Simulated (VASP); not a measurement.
A 63-atom supercell of GaAs (zinc blende) holds Ga vacancy in charge state +0. It is relaxed twice, with the total moment held at 1 and at 3 μB. Computed with PBE GGA, VASP's PBE PAW potentials (set 64) (plane waves; VASP). Settings: PREC = Normal, LREAL = Auto, ISYM = 0, EDIFF = 1E-5, 400 eV cut-off, 1×1×1 Γ-centred mesh, Gaussian smearing of 0.050 eV, potentials Ga As.

The supercell is sampled at Γ alone, which is coarse: total energies, pressure and levels can be off, energies of defects by several tenths of an eV.

Q: Which spin state lies lower, and by how much?

A: In these runs the state with 3 μB lies lower, by 0.06 eV (energies extrapolated to zero smearing). That is too little to settle the order: the state with 1 μB has partly filled levels, so the difference depends on the smearing, and sampling at Γ alone adds its own error.

The cell is a supercell with a defect, built from GaAs (zinc blende).
